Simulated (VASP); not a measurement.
All values below come from AM05 GGA, VASP's PBE PAW potentials (set 64) (plane waves; VASP 6.6.1).

Input for VASP

File KPOINTS:
```
k-points along high-symmetry lines
15
Line-mode
Reciprocal
  0.000000   0.000000   0.000000 ! GAMMA
  0.500000  -0.500000   0.500000 ! H

  0.500000  -0.500000   0.500000 ! H
  0.000000  -0.000000   0.500000 ! N

  0.000000  -0.000000   0.500000 ! N
  0.000000   0.000000   0.000000 ! GAMMA

  0.000000   0.000000   0.000000 ! GAMMA
  0.250000   0.250000   0.250000 ! P

  0.250000   0.250000   0.250000 ! P
  0.500000  -0.500000   0.500000 ! H

  0.250000   0.250000   0.250000 ! P
  0.000000  -0.000000   0.500000 ! N
```

**INCAR**
```
! general
SYSTEM = K
PREC   = Accurate
ENCUT  = 520   ! plane-wave cut-off (eV)
LREAL  = .FALSE.
LASPH  = .TRUE.   ! aspherical one-centre terms
ICHARG = 11

! electronic loop
EDIFF  = 1E-7   ! SCF stop (eV)
NELM   = 100
ALGO   = Normal   ! blocked Davidson

! smearing
ISMEAR = 0
SIGMA  = 0.05

! functional
GGA    = AM   ! AM05

! output
LWAVE  = .FALSE.
LCHARG = .FALSE.
LORBIT = 11   ! lm-projected
```

### POSCAR
```
K
1
   -2.6400000000     2.6400000000     2.6400000000
    2.6400000000    -2.6400000000     2.6400000000
    2.6400000000     2.6400000000    -2.6400000000
K
1
Direct
  0.0000000000   0.0000000000   0.0000000000
```

POTCAR, in this order: K_sv (PBE.64 set). Program: vasp_std. Read from the step before: CHGCAR.

What VASP printed:

**OSZICAR**
```
       N       E                     dE             d eps       ncg     rms          rms(c)
DAV:   1     0.451168938767E+02    0.45117E+02   -0.36737E+03  1440   0.853E+02
DAV:   2     0.386531308717E+00   -0.44730E+02   -0.44501E+02  1448   0.210E+02
DAV:   3    -0.108252393945E+01   -0.14691E+01   -0.14657E+01  2304   0.346E+01
DAV:   4    -0.112523759400E+01   -0.42714E-01   -0.42036E-01  2184   0.433E+00
DAV:   5    -0.112573569403E+01   -0.49810E-03   -0.49809E-03  2216   0.314E-01
DAV:   6    -0.112574081800E+01   -0.51240E-05   -0.51239E-05  2416   0.266E-02
DAV:   7    -0.112574084159E+01   -0.23591E-07   -0.23615E-07  2376   0.164E-03
   1 F= -.11257408E+01 E0= -.11251447E+01  d E =-.119220E-02
```

### OUTCAR
```
 val. band max:        0.4269301962   @ k =   0.0536   0.0536   0.4464

 cond. band min:       0.4764939764   @ k =   0.3571  -0.3571   0.3571



 k-point     1 :       0.0000    0.0000    0.0000
  band No.  band energies     occupation
      1     -32.0865      2.00000
      2     -15.6382      2.00000
      3     -15.6382      2.00000
      4     -15.6382      2.00000
      5      -2.2539      2.00000
      6       4.2128      0.00000
      7       4.2128      0.00000
      8       4.2128      0.00000

 k-point     2 :       0.0357   -0.0357    0.0357
  band No.  band energies     occupation
      1     -32.0864      2.00000
      2     -15.6393      2.00000
      3     -15.6388      2.00000
      4     -15.6388      2.00000
      5      -2.2222      2.00000
      6       4.1744      0.00000
      7       4.1744      0.00000
      8       4.2318      0.00000

 k-point     3 :       0.0714   -0.0714    0.0714
  band No.  band energies     occupation
      1     -32.0861      2.00000
      2     -15.6426      2.00000
      3     -15.6405      2.00000
      4     -15.6405      2.00000
      5      -2.1275      2.00000
      6       4.0712      0.00000
      7       4.0712      0.00000
      8       4.2886      0.00000

 k-point     4 :       0.1071   -0.1071    0.1071
  band No.  band energies     occupation
      1     -32.0856      2.00000
      2     -15.6477      2.00000
      3     -15.6432      2.00000
      4     -15.6432      2.00000
      5      -1.9714      2.00000
      6       3.9305      0.00000
      7       3.9310      0.00000
      8       4.3211      0.00000

 k-point     5 :       0.1429   -0.1429    0.1429
  band No.  band energies     occupation
      1     -32.0850      2.00000
      2     -15.6539      2.00000
      3     -15.6469      2.00000
      4     -15.6469      2.00000
      5      -1.7563      2.00000
      6       3.7792      0.00000
      7       3.7792      0.00000
      8       3.8974      0.00000
...
```

The density is held fixed in this step, so its total energy and stress have no physical meaning.

The crystal is K in the bcc structure, a metal. The band maximum and minimum that VASP prints are only the sampled levels next to this run's own Fermi level, and their difference is no band gap: band 5 crosses the Fermi level. This run sets its Fermi level and occupations by filling the k-points of the path alone, which don't sample the zone evenly, so the true Fermi level has to come from a self-consistent run on a uniform mesh. The cell was not relaxed at this level.
